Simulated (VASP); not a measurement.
Output of a VASP run:

File OSZICAR:
```
...
DAV:   9    -0.216088032894E+02    0.87941E-01   -0.36409E-01  2610   0.179E+01    0.167E-01
DAV:  10    -0.216162065049E+02   -0.74032E-02   -0.64251E-02  1552   0.218E+00    0.304E-01
DAV:  11    -0.216154053645E+02    0.80114E-03   -0.52700E-03  2105   0.165E+00    0.105E-01
DAV:  12    -0.216156632193E+02   -0.25785E-03   -0.17845E-03  1565   0.297E-01    0.349E-02
DAV:  13    -0.216156614666E+02    0.17528E-05   -0.70653E-05  1874   0.267E-01    0.788E-03
DAV:  14    -0.216156630866E+02   -0.16200E-05   -0.27933E-05  2078   0.153E-01    0.855E-03
DAV:  15    -0.216156622248E+02    0.86180E-06   -0.15292E-05  2154   0.995E-02    0.237E-03
DAV:  16    -0.216156624688E+02   -0.24406E-06   -0.11392E-06  1850   0.204E-02    0.131E-03
DAV:  17    -0.216156624876E+02   -0.18768E-07   -0.26952E-07  1434   0.904E-03
   1 F= -.21615662E+02 E0= -.21615662E+02  d E =-.216157E+02
       N       E                     dE             d eps       ncg     rms          rms(c)
DAV:   1    -0.216179234560E+02   -0.22610E-02   -0.47347E-01  1488   0.523E+00    0.382E-01
DAV:   2    -0.216182057023E+02   -0.28225E-03   -0.18654E-02  1754   0.116E+00    0.218E-01
DAV:   3    -0.216174004854E+02    0.80522E-03   -0.53540E-04  2139   0.332E-01    0.618E-02
DAV:   4    -0.216173623835E+02    0.38102E-04   -0.27252E-04  1877   0.152E-01    0.143E-02
DAV:   5    -0.216173657841E+02   -0.34006E-05   -0.37465E-05  1600   0.538E-02    0.716E-03
DAV:   6    -0.216173663166E+02   -0.53244E-06   -0.15532E-06  2226   0.160E-02    0.195E-03
DAV:   7    -0.216173664629E+02   -0.14629E-06   -0.28475E-07  1453   0.663E-03    0.733E-04
DAV:   8    -0.216173664762E+02   -0.13345E-07   -0.12216E-07  1003   0.607E-03
   2 F= -.21617366E+02 E0= -.21617366E+02  d E =-.170399E-02
       N       E                     dE             d eps       ncg     rms          rms(c)
DAV:   1    -0.216251630697E+02   -0.77966E-02   -0.42712E+00  1488   0.157E+01    0.115E+00
DAV:   2    -0.216276343580E+02   -0.24713E-02   -0.16805E-01  1754   0.354E+00    0.657E-01
DAV:   3    -0.216204088294E+02    0.72255E-02   -0.50232E-03  2107   0.107E+00    0.192E-01
DAV:   4    -0.216200280816E+02    0.38075E-03   -0.24820E-03  1885   0.508E-01    0.430E-02
DAV:   5    -0.216200614496E+02   -0.33368E-04   -0.36769E-04  1572   0.168E-01    0.257E-02
DAV:   6    -0.216200669371E+02   -0.54875E-05   -0.17050E-05  2022   0.501E-02    0.947E-03
DAV:   7    -0.216200688830E+02   -0.19459E-05   -0.44795E-06  2109   0.507E-02    0.267E-03
DAV:   8    -0.216200690173E+02   -0.13426E-06   -0.20085E-06  1614   0.182E-02    0.141E-03
DAV:   9    -0.216200691091E+02   -0.91875E-07   -0.23601E-07  1351   0.836E-03
   3 F= -.21620069E+02 E0= -.21620069E+02  d E =-.440662E-02
       N       E                     dE             d eps       ncg     rms          rms(c)
DAV:   1    -0.216204179469E+02   -0.34893E-03   -0.21466E-01  1488   0.353E+00    0.259E-01
DAV:   2    -0.216205389226E+02   -0.12098E-03   -0.84728E-03  1768   0.782E-01    0.148E-01
DAV:   3    -0.216201705866E+02    0.36834E-03   -0.24051E-04  2190   0.217E-01    0.417E-02
DAV:   4    -0.216201538027E+02    0.16784E-04   -0.12440E-04  1884   0.986E-02    0.970E-03
DAV:   5    -0.216201554103E+02   -0.16076E-05   -0.16880E-05  1593   0.360E-02    0.362E-03
DAV:   6    -0.216201555550E+02   -0.14469E-06   -0.66324E-07  2008   0.918E-03    0.118E-03
DAV:   7    -0.216201556084E+02   -0.53422E-07   -0.93291E-08  1046   0.407E-03
   4 F= -.21620156E+02 E0= -.21620156E+02  d E =-.449312E-02
```

**OUTCAR**
```
------------------------ aborting loop because EDIFF is reached ----------------------------------------
  FORCE on cell =-STRESS in cart. coord.  units (eV):
  Direction    XX          YY          ZZ          XY          YZ          ZX
  --------------------------------------------------------------------------------------
  Total       -1.0393043     -1.0393043     -1.0147002      0.0000000      0.0000000      0.0000000
  in kB      -21.2387518    -21.2387518    -20.7359541      0.0000000      0.0000000      0.0000000
  external PRESSURE =     -21.0711526 kB  Pullay stress =       0.0000000 kB
  volume of cell :       78.40
      direct lattice vectors                 reciprocal lattice vectors
     4.939584372  0.000000000  0.000000000     0.202446183 -0.000000000  0.000000000
     0.000000000  4.939584372  0.000000000    -0.000000000  0.202446183  0.000000000
     0.000000000  0.000000000  3.213242369     0.000000000  0.000000000  0.311212129
 POSITION                                       TOTAL-FORCE (eV/Angst)
 -----------------------------------------------------------------------------------
      4.93958      4.93958      0.00000        -0.000000      0.000000     -0.000000
      2.46979      2.46979      1.60662        -0.000000      0.000000     -0.000000
      1.51535      1.51535      0.00000         0.002100      0.002100      0.000000
      3.98514      0.95444      1.60662         0.002100     -0.002100     -0.000000
      0.95444      3.98514      1.60662        -0.002100      0.002100     -0.000000
      3.42424      3.42424      3.21324        -0.002100     -0.002100     -0.000000
 -----------------------------------------------------------------------------------
    total drift:                                0.000000      0.000000     -0.000000
  FREE ENERGIE OF THE ION-ELECTRON SYSTEM (eV)
  ---------------------------------------------------
  free  energy   TOTEN  =       -21.6201556084 eV

  energy  without entropy=      -21.6201556084  energy(sigma->0) =      -21.62015561

 reached required accuracy - stopping structural energy minimisation
```
(Selected blocks of OUTCAR.)

POSCAR:
```
ZnF2
1
    4.9129966836     0.0000000000     0.0000000000
    0.0000000000     4.9129966836     0.0000000000
    0.0000000000     0.0000000000     3.2481147134
Zn F
2 4
Direct
  1.0000000000   0.0000000000   1.0000000000
  0.5000000000   0.5000000000   0.5000000000
  0.3045555292   0.3045555292   1.0000000000
  0.8045555292   0.1954444708   0.5000000000
  0.1954444708   0.8045555292   0.5000000000
  0.6954444708   0.6954444708   0.0000000000
```

**Question.** Reconstruct the remaining input files.

**Answer.** Several could match; the one computed here: the input of the run itself, revPBE GGA, plane waves, VASP's PBE PAW potentials (set 64).

### INCAR
```
SYSTEM = ZnF2
PREC = Accurate
ENCUT = 520
EDIFF = 1E-7
NELM = 100
ALGO = Normal
LREAL = .FALSE.
LASPH = .TRUE.
ISMEAR = 0
SIGMA = 0.05
GGA = RE
LMAXMIX = 4
LWAVE = .FALSE.
LCHARG = .FALSE.
ISIF = 4
IBRION = 2
NSW = 30
EDIFFG = -0.01
```

File KPOINTS:
```
K-points
0
Gamma
 5 5 7
```

POTCAR, in this order: Zn F (PBE.64 set). Program: vasp_std.

The compound is ZnF2 in the rutile structure. This cell is one point of a volume scan, at 1.03 of the reference volume. Symmetry was kept, so distortions that lower it aren't found.
